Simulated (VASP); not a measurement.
# SrTlI3 (perovskite type (invented)) (Pm-3m) in VASP: a series of runs, part 3 of 3

VASP 6.6.1. The steps go on from the part before.

**6. Relaxation of cell and atoms, PBEsol**

This run uses another cell than the first one, of 49.13 Å³/atom.

The input, INCAR:

```
SYSTEM = SrTlI3
PREC     = Accurate       ! precision mode
ENCUT    = 600            ! plane-wave cutoff, eV
EDIFF    = 1E-7           ! SCF threshold, eV
ISMEAR   = 0              ! smearing method
SIGMA    = 0.02           ! smearing width, eV
LREAL    = .False.        ! projectors in reciprocal space
LASPH    = .True.         ! aspherical terms in the spheres
NELM     = 100            ! most SCF steps
ALGO     = Normal         ! electronic algorithm
ISIF     = 3              ! what is computed and relaxed
LWAVE    = .False.        ! write WAVECAR
LCHARG   = .False.        ! write CHGCAR
GGA      = PS             ! functional
IBRION   = 2              ! ionic algorithm
NSW      = 100            ! ionic steps
EDIFFG   = -0.005         ! ionic threshold
```

The input, KPOINTS:

```
Automatic mesh
0
Gamma
  6 6 6
  0 0 0
```

The input, POSCAR:

```
SrTlI3
1.0
    6.2629892074      0.0000000000      0.0000000000
    0.0000000000      6.2629892074      0.0000000000
    0.0000000000      0.0000000000      6.2629892074
Tl Sr I
1 1 3
Direct
    0.0000000000      0.0000000000      0.0000000000
    0.5000000000      0.5000000000      0.5000000000
    0.5000000000      0.5000000000      0.0000000000
    0.5000000000      0.0000000000      0.5000000000
    0.0000000000      0.5000000000      0.5000000000
```

Potentials or basis: VASP PAW PBE potentials, release 64 (Tl_d, Sr_sv, I).

Run with:

```bash
$ cat potpaw_PBE.64/Tl_d/POTCAR potpaw_PBE.64/Sr_sv/POTCAR potpaw_PBE.64/I/POTCAR > POTCAR
$ mpirun -np 1 vasp_std > vasp.out
```

OUTCAR:

```text
SYSTEM = SrTlI3
   PREC = Accurate
   ENCUT = 600
   EDIFF = 1E-7
   ISMEAR = 0
   LREAL = .False.
   LASPH = .True.
   NELM = 100
   ISIF = 3
   GGA = PS
   IBRION = 2
   NSW = 100
   EDIFFG = -0.005

 ion  position               nearest neighbor table
   1  0.000  0.000  0.000-
   2  0.500  0.500  0.500-   3 3.13   4 3.13   5 3.13   3 3.13   4 3.13   5 3.13
   3  0.500  0.500  0.000-   2 3.13   2 3.13
   4  0.500  0.000  0.500-   2 3.13   2 3.13
   5  0.000  0.500  0.500-   2 3.13   2 3.13

  LATTYP: Found a simple cubic cell.
 ALAT       =     6.2629892074

  Lattice vectors:

 A1 = (   6.2629892074,   0.0000000000,   0.0000000000)
 A2 = (   0.0000000000,   6.2629892074,   0.0000000000)
 A3 = (   0.0000000000,   0.0000000000,   6.2629892074)

Analysis of symmetry for initial positions (statically):
=====================================================================
 Subroutine PRICEL returns:
 Original cell was already a primitive cell.

 Routine SETGRP: Setting up the symmetry group for a
 simple cubic supercell.

[... 216 lines left out ...]

 E-fermi :   0.7563     XC(G=0):  -7.4575

 val. band max:        0.6359585557   @ k =   0.5000   0.5000   0.5000
 cond. band min:       3.1030755327   @ k =   0.5000   0.0000   0.0000
 fundamental gap:      2.4671169770
 Fermi energy:         0.7562553997

 k-point     1 :       0.0000    0.0000    0.0000
  band No.  band energies     occupation
      1     -33.0279      2.00000
      2     -15.1542      2.00000
      3     -15.1542      2.00000
      4     -15.1542      2.00000
      5     -10.5558      2.00000
      6     -10.3620      2.00000
[... 569 lines left out ...]
     25       4.2388      0.00000
     26       6.3699      0.00000

------------------------ aborting loop because EDIFF is reached ----------------------------------------

  FORCE on cell =-STRESS in cart. coord.  units (eV):
  Direction    XX          YY          ZZ          XY          YZ          ZX
  --------------------------------------------------------------------------------------
  -------------------------------------------------------------------------------------
  Total        0.0216774      0.0216774      0.0216774      0.0000000     -0.0000000      0.0000000
  in kB        0.1410829      0.1410829      0.1410829      0.0000000     -0.0000000      0.0000000
  external PRESSURE =       0.1410829 kB  Pullay stress =       0.0000000 kB

 VOLUME and BASIS-vectors are now :
 -----------------------------------------------------------------------------
  energy-cutoff  :      600.00
  volume of cell :      246.18
      direct lattice vectors                 reciprocal lattice vectors
     6.267312574  0.000000000  0.000000000     0.159558022 -0.000000000  0.000000000
     0.000000000  6.267312574  0.000000000    -0.000000000  0.159558022  0.000000000
    -0.000000000 -0.000000000  6.267312574    -0.000000000 -0.000000000  0.159558022

 POSITION                                       TOTAL-FORCE (eV/Angst)
 -----------------------------------------------------------------------------------
      0.00000      0.00000      0.00000         0.000000      0.000000      0.000000
      3.13366      3.13366      3.13366         0.000000      0.000000      0.000000
      3.13366      3.13366      0.00000        -0.000000     -0.000000      0.000000
      3.13366      0.00000      3.13366         0.000000      0.000000      0.000000
     -0.00000      3.13366      3.13366         0.000000      0.000000      0.000000
 -----------------------------------------------------------------------------------
    total drift:                                0.000000     -0.000000      0.000000

  FREE ENERGIE OF THE ION-ELECTRON SYSTEM (eV)
  ---------------------------------------------------
  free  energy   TOTEN  =       -15.0410261285 eV

  energy  without entropy=      -15.0410261285  energy(sigma->0) =      -15.04102613

 reached required accuracy - stopping structural energy minimisation
```

CONTCAR:

```text
SrTlI3
   1.00000000000000
     6.2673125737095887    0.0000000000000000    0.0000000000000000
     0.0000000000000000    6.2673125737095887    0.0000000000000000
    -0.0000000000000000   -0.0000000000000000    6.2673125737095887
  Tl              Sr              I
     1     1     3
Direct
     0.0000000000000000    0.0000000000000000    0.0000000000000000
     0.5000000000000000    0.5000000000000000    0.5000000000000000
     0.5000000000000000    0.5000000000000000    0.0000000000000000
     0.5000000000000000    0.0000000000000000    0.5000000000000000
     0.0000000000000000    0.5000000000000000    0.5000000000000000

  0.00000000E+00  0.00000000E+00  0.00000000E+00
  0.00000000E+00  0.00000000E+00  0.00000000E+00
  0.00000000E+00  0.00000000E+00  0.00000000E+00
  0.00000000E+00  0.00000000E+00  0.00000000E+00
  0.00000000E+00  0.00000000E+00  0.00000000E+00
```

Run time: 4.5 min. Hardware: 1 thread of Intel Xeon Platinum 8559C (Emerald Rapids), shared host; peak memory 0.47 GiB.

What came out:

| Quantity | Value |
| --- | --- |
| Free energy | -15.0410 eV |
| Relaxed volume | 49.24 Å³/atom |
| Relaxed cell | a = 6.267 Å, b = 6.267 Å, c = 6.267 Å, α = 90.00°, β = 90.00°, γ = 90.00° |
| Space group after relaxing (to 0.1 Å) | Pm-3m (No. 221) |
| Energy gained by relaxing | 0.0 meV/atom |
| Ionic steps | 2 |
| Pressure after relaxing | 0.0 GPa |
| Band gap on the k mesh | 2.47 eV (least direct gap 2.81 eV) |

Final structure:
```
Tl Sr I
1.0
     6.26731    0.00000    0.00000
     0.00000    6.26731    0.00000
     0.00000    0.00000    6.26731
Tl Sr I
1 1 3
Direct
  0.00000 0.00000 0.00000
  0.50000 0.50000 0.50000
  0.50000 0.50000 0.00000
  0.50000 0.00000 0.50000
  0.00000 0.50000 0.50000
```

Caveat: the PAW data sets were made with another functional, which shifts forces and pressure a little; spin-orbit coupling is left out, which moves the levels of the heavy elements. A k mesh can miss the band edges.

**7. The runs side by side**

| task | level | cell | k mesh | cutoff (eV) | smearing | gap on the mesh (eV) | pressure (GPa) |
| --- | --- | --- | --- | --- | --- | --- | --- |
| single point | PBEsol | a = 6.231 Å, 5 atoms | 4 × 4 × 4 | 520 | gaussian 0.01 eV | 2.47 | 0.3 |
| single point | PBEsol | a = 6.263 Å, 5 atoms | 6 × 6 × 6 | 520 | gaussian 0.02 eV | 2.47 | 0.0 |
| single point | PBEsol | a = 6.262 Å, 5 atoms | 6 × 6 × 6 | 520 | gaussian 0.01 eV | 2.47 | 0.0 |
| single point | RPBE | a = 6.262 Å, 5 atoms | 6 × 6 × 6 | 520 | gaussian 0.01 eV | 2.71 | 2.3 |
| relaxation of cell and atoms | PBEsol | relaxed from a = 6.263 Å, 5 atoms | 6 × 6 × 6 | 600 | gaussian 0.02 eV | 2.47 | 0.0 |

Alike in all rows: potentials or basis VASP PAW PBE potentials, release 64 (Tl_d, Sr_sv, I); no spin polarisation.

Caveats: the PAW data sets were made with another functional, which shifts forces and pressure a little; spin-orbit coupling is left out, which moves the levels of the heavy elements.

Absolute energies hang on the potentials; compare differences alone.
